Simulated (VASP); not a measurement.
Output of a VASP run:

File OSZICAR:
```
       N       E                     dE             d eps       ncg     rms          rms(c)
DAV:   1     0.197190932690E+03    0.19719E+03   -0.13123E+04   576   0.185E+03
DAV:   2     0.115555598759E+02   -0.18564E+03   -0.18360E+03   576   0.409E+02
DAV:   3    -0.708718599568E+01   -0.18643E+02   -0.18388E+02   636   0.140E+02
DAV:   4    -0.768254525841E+01   -0.59536E+00   -0.59504E+00   646   0.278E+01
DAV:   5    -0.770606401327E+01   -0.23519E-01   -0.23518E-01   788   0.507E+00    0.299E+00
DAV:   6    -0.767201581517E+01    0.34048E-01   -0.27700E-02   686   0.235E+00    0.176E+00
DAV:   7    -0.765564874749E+01    0.16367E-01   -0.46610E-02   620   0.247E+00    0.168E-01
DAV:   8    -0.765746878633E+01   -0.18200E-02   -0.53083E-03   616   0.935E-01    0.592E-02
DAV:   9    -0.765793045439E+01   -0.46167E-03   -0.68237E-04   672   0.164E-01    0.154E-02
DAV:  10    -0.765794350749E+01   -0.13053E-04   -0.34967E-05   660   0.575E-02    0.602E-03
DAV:  11    -0.765794852816E+01   -0.50207E-05   -0.91175E-06   462   0.188E-02    0.168E-03
DAV:  12    -0.765794864219E+01   -0.11402E-06   -0.28542E-07   396   0.644E-03
   1 F= -.76579486E+01 E0= -.76576874E+01  d E =-.522413E-03
```

OUTCAR:
```
------------------------ aborting loop because EDIFF is reached ----------------------------------------
  FORCE on cell =-STRESS in cart. coord.  units (eV):
  Direction    XX          YY          ZZ          XY          YZ          ZX
  --------------------------------------------------------------------------------------
  Total        0.2650663      0.2650663      0.2650663      0.0000000      0.0000000      0.0000000
  in kB        5.8585652      5.8585652      5.8585652      0.0000000      0.0000000      0.0000000
  external PRESSURE =       5.8585652 kB  Pullay stress =       0.0000000 kB
  volume of cell :       72.49
      direct lattice vectors                 reciprocal lattice vectors
     0.000000000  3.309390000  3.309390000    -0.151085245  0.151085245  0.151085245
     3.309390000  0.000000000  3.309390000     0.151085245 -0.151085245  0.151085245
     3.309390000  3.309390000  0.000000000     0.151085245  0.151085245 -0.151085245
 POSITION                                       TOTAL-FORCE (eV/Angst)
 -----------------------------------------------------------------------------------
      0.00000      0.00000      0.00000        -0.000000      0.000000      0.000000
      1.65470      1.65470      1.65470         0.000000     -0.000000     -0.000000
 -----------------------------------------------------------------------------------
    total drift:                               -0.000000      0.000000      0.000000
  FREE ENERGIE OF THE ION-ELECTRON SYSTEM (eV)
  ---------------------------------------------------
  free  energy   TOTEN  =        -7.6579486422 eV

  energy  without entropy=       -7.6574262291  energy(sigma->0) =       -7.65768744
```
(Selected blocks of OUTCAR.)

**POSCAR**
```
Sn
1
    0.0000000000     3.3093900000     3.3093900000
    3.3093900000     0.0000000000     3.3093900000
    3.3093900000     3.3093900000     0.0000000000
Sn
2
Direct
  0.0000000000   0.0000000000   0.0000000000
  0.2500000000   0.2500000000   0.2500000000
```

Write an INCAR and KPOINTS that could have produced this output.

Several could match; the one computed here: the input of the run itself, PBE GGA, plane waves, VASP's PBE PAW potentials (set 64).

### KPOINTS
```
K-points
0
gamma
  6 6 6
```

**INCAR**
```
SYSTEM  =  Sn
PREC  =  Accurate; ENCUT  =  400; LREAL  =  .False.
LASPH  =  .True.
EDIFF  =  1E-6; NELM  =  100; ALGO  =  Normal
LMAXMIX  =  4
ISMEAR  =  0; SIGMA  =  0.05
GGA  =  PE
ISIF  =  2
LWAVE  =  .False.; LCHARG  =  .False.
```

POTCAR, in this order: Sn_d (PBE.64 set). Program: vasp_std.

The compound is Sn in the diamond structure, grey tin, stable below 13 °C. The cell was not relaxed at this level.
